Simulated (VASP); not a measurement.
These are r2SCAN meta-GGA with spin-orbit coupling, VASP's PBE PAW potentials (set 64) (plane waves; VASP) values and carry that method's errors.

Input for VASP

**INCAR**
```
SYSTEM = Zn
PREC = Accurate; ENCUT = 400; LREAL = F
LASPH = T
EDIFF = 1E-6; NELM = 100; ALGO = Normal
LMAXMIX = 4; LMIXTAU = T
ISMEAR = 0; SIGMA = 0.05
METAGGA = R2SCAN; GGA_COMPAT = F
MAGMOM = 0 0 0
LSORBIT = T
LWAVE = F; LCHARG = F
```

File KPOINTS_OPT:
```
k-points along high-symmetry lines
8
Line-mode
Reciprocal
  0.000000   0.000000   0.000000 ! GAMMA
  0.000000   0.500000   0.000000 ! X

  0.000000   0.500000   0.000000 ! X
  0.500000   0.500000   0.000000 ! M

  0.500000   0.500000   0.000000 ! M
  0.000000   0.000000   0.000000 ! GAMMA

  0.000000   0.000000   0.000000 ! GAMMA
  0.500000   0.500000   0.500000 ! R

  0.500000   0.500000   0.500000 ! R
  0.000000   0.500000   0.000000 ! X

  0.500000   0.500000   0.500000 ! R
  0.500000   0.500000   0.000000 ! M
```

### KPOINTS
```
Automatic
0
Gamma
  13 13 13
0 0 0
```

### POSCAR
```
Zn
2.5742880
  0.9999998828   0.0000000000   0.0000000000
  0.0000000000   0.9999998828   0.0000000000
  0.0000000000   0.0000000000   0.9999998828
Zn
1
Direct
  0.0000000000   0.0000000000   0.0000000000
```

POTCAR, in this order: Zn (PBE.64 set). Program: vasp_ncl.

Output

**OUTCAR**
```
 ion  position               nearest neighbor table
   1  0.000  0.000  0.000-
  LATTYP: Found a simple cubic cell.
 ALAT       =     2.5742876984
 Subroutine PRICEL returns:
 Original cell was already a primitive cell.
 Subroutine GETGRP returns: Found 48 space group operations
The static configuration has the point symmetry O_h .
The dynamic configuration has the point symmetry O_h .
The overall configuration has the point symmetry O_h .
 Subroutine INISYM returns: Found 48 space group operations
 Subroutine IBZKPT returns following result:
 Found     84 irreducible k-points:

 Following reciprocal coordinates:
            Coordinates               Weight
  0.000000  0.000000  0.000000      1.000000
  0.076923  0.000000  0.000000      6.000000
  0.153846  0.000000  0.000000      6.000000
  0.230769  0.000000  0.000000      6.000000
  0.307692  0.000000  0.000000      6.000000
  0.384615  0.000000  0.000000      6.000000
  0.461538  0.000000  0.000000      6.000000
  0.076923  0.076923  0.000000     12.000000
  0.153846  0.076923  0.000000     24.000000
  0.230769  0.076923  0.000000     24.000000
  0.307692  0.076923  0.000000     24.000000
  0.384615  0.076923  0.000000     24.000000
  0.461538  0.076923  0.000000     24.000000
  0.153846  0.153846  0.000000     12.000000
  0.230769  0.153846  0.000000     24.000000
  0.307692  0.153846  0.000000     24.000000
  0.384615  0.153846  0.000000     24.000000
  0.461538  0.153846  0.000000     24.000000
  0.230769  0.230769  0.000000     12.000000
  0.307692  0.230769  0.000000     24.000000
  0.384615  0.230769  0.000000     24.000000
  0.461538  0.230769  0.000000     24.000000
  0.307692  0.307692  0.000000     12.000000
  0.384615  0.307692  0.000000     24.000000
...
```

OSZICAR:
```
       N       E                     dE             d eps       ncg     rms          rms(c)
DAV:   1     0.465777995738E+02    0.46578E+02   -0.54500E+03  3464   0.160E+03
DAV:   2    -0.714259426310E+01   -0.53720E+02   -0.51379E+02  3404   0.268E+02
DAV:   3    -0.101967746353E+02   -0.30542E+01   -0.30453E+01  3876   0.703E+01
DAV:   4    -0.102182423857E+02   -0.21468E-01   -0.21464E-01  3756   0.619E+00
DAV:   5    -0.102182743849E+02   -0.31999E-04   -0.31999E-04  3764   0.211E-01    0.239E+00
DAV:   6    -0.848989529428E+01    0.17284E+01   -0.10737E+00  3908   0.292E+01    0.264E+00
DAV:   7    -0.859313530264E+01   -0.10324E+00   -0.12498E-01  3960   0.103E+01    0.127E+00
DAV:   8    -0.858955524695E+01    0.35801E-02   -0.38673E-02  3464   0.295E+00    0.323E-01
DAV:   9    -0.860330795467E+01   -0.13753E-01   -0.98838E-03  3444   0.139E+00    0.142E-01
DAV:  10    -0.860484893183E+01   -0.15410E-02   -0.18903E-03  4232   0.119E+00    0.237E-02
DAV:  11    -0.860458708511E+01    0.26185E-03   -0.38663E-04  3672   0.329E-01    0.486E-02
DAV:  12    -0.860476616486E+01   -0.17908E-03   -0.11749E-04  4296   0.270E-01    0.253E-02
DAV:  13    -0.860489244020E+01   -0.12628E-03   -0.78176E-05  3404   0.196E-01    0.213E-03
DAV:  14    -0.860489728904E+01   -0.48488E-05   -0.11069E-05  3496   0.363E-02    0.180E-03
DAV:  15    -0.860489628089E+01    0.10081E-05   -0.18959E-07  2208   0.490E-03    0.953E-04
DAV:  16    -0.860489668074E+01   -0.39985E-06   -0.90320E-07  2888   0.865E-03
   1 F= -.86048967E+01 E0= -.86047996E+01  d E =-.194144E-03  mag=     0.0000    -0.0000    -0.0000
       N       E                     dE             ncg
```

File OUTCAR:
```
------------------------ aborting loop because EDIFF is reached ----------------------------------------
  FORCE on cell =-STRESS in cart. coord.  units (eV):
  Direction    XX          YY          ZZ          XY          YZ          ZX
  --------------------------------------------------------------------------------------
  Total        0.0005596      0.0005596      0.0005596      0.0000000      0.0000000      0.0000000
  in kB        0.0525522      0.0525522      0.0525522      0.0000000      0.0000000      0.0000000
  external PRESSURE =       0.0525522 kB  Pullay stress =       0.0000000 kB
  volume of cell :       17.06
      direct lattice vectors                 reciprocal lattice vectors
     2.574287698  0.000000000  0.000000000     0.388456970  0.000000000  0.000000000
     0.000000000  2.574287698  0.000000000     0.000000000  0.388456970  0.000000000
     0.000000000  0.000000000  2.574287698     0.000000000  0.000000000  0.388456970
 POSITION                                       TOTAL-FORCE (eV/Angst)
 -----------------------------------------------------------------------------------
      0.00000      0.00000      0.00000         0.000000      0.000000      0.000000
 -----------------------------------------------------------------------------------
    total drift:                                0.000000      0.000000      0.000000
  FREE ENERGIE OF THE ION-ELECTRON SYSTEM (eV)
  ---------------------------------------------------
  free  energy   TOTEN  =        -8.6048966807 eV

  energy  without entropy=       -8.6047025363  energy(sigma->0) =       -8.60479961

 Ion:    1  E_soc:     -0.0083353
```
(Selected blocks of OUTCAR.)

### OUTCAR
```
 val. band max:        2.1014629072   @ k =   0.4615   0.3077   0.0000

 cond. band min:       2.2162851520   @ k =   0.3846   0.0000   0.0000


 Fermi energy:         2.1449849060

 k-point     1 :       0.0000    0.0000    0.0000
  band No.  band energies     occupation
      1      -7.7471      1.00000
      2      -7.7471      1.00000
      3      -6.4185      1.00000
      4      -6.4185      1.00000
      5      -6.4185      1.00000
      6      -6.4185      1.00000
      7      -5.1242      1.00000
      8      -5.1242      1.00000
      9      -5.1242      1.00000
     10      -5.1242      1.00000
     11      -4.9201      1.00000
     12      -4.9201      1.00000
     13      15.2995      0.00000
     14      15.2995      0.00000
     15      15.5637      0.00000
     16      15.5637      0.00000
     17      15.5637      0.00000
     18      15.5637      0.00000
     19      18.2050      0.00000
     20      18.2050      0.00000

 k-point     2 :       0.0769    0.0000    0.0000
  band No.  band energies     occupation
      1      -7.6046      1.00000
      2      -7.6046      1.00000
      3      -6.4105      1.00000
      4      -6.4105      1.00000
      5      -6.3786      1.00000
      6      -6.3786      1.00000
      7      -5.1459      1.00000
      8      -5.1459      1.00000
      9      -5.1310      1.00000
     10      -5.1310      1.00000
     11      -4.9344      1.00000
     12      -4.9344      1.00000
     13      13.3253      0.00000
     14      13.3253      0.00000
     15      15.5583      0.00000
     16      15.5583      0.00000
     17      15.7312      0.00000
     18      15.7312      0.00000
     19      18.3112      0.00000
     20      18.3112      0.00000

 k-point     3 :       0.1538    0.0000    0.0000
  band No.  band energies     occupation
      1      -7.2055      1.00000
      2      -7.2055      1.00000
      3      -6.3880      1.00000
      4      -6.3880      1.00000
      5      -6.2369      1.00000
...
```

The structure was generated: Zn was put into the simple-cubic type (Pm-3m), which need not be its known phase. It was relaxed first. This cell is a metal: "val. band max" and "cond. band min" in the log are only the levels on the k-point mesh nearest below and above the Fermi energy, not the edges of a gap.
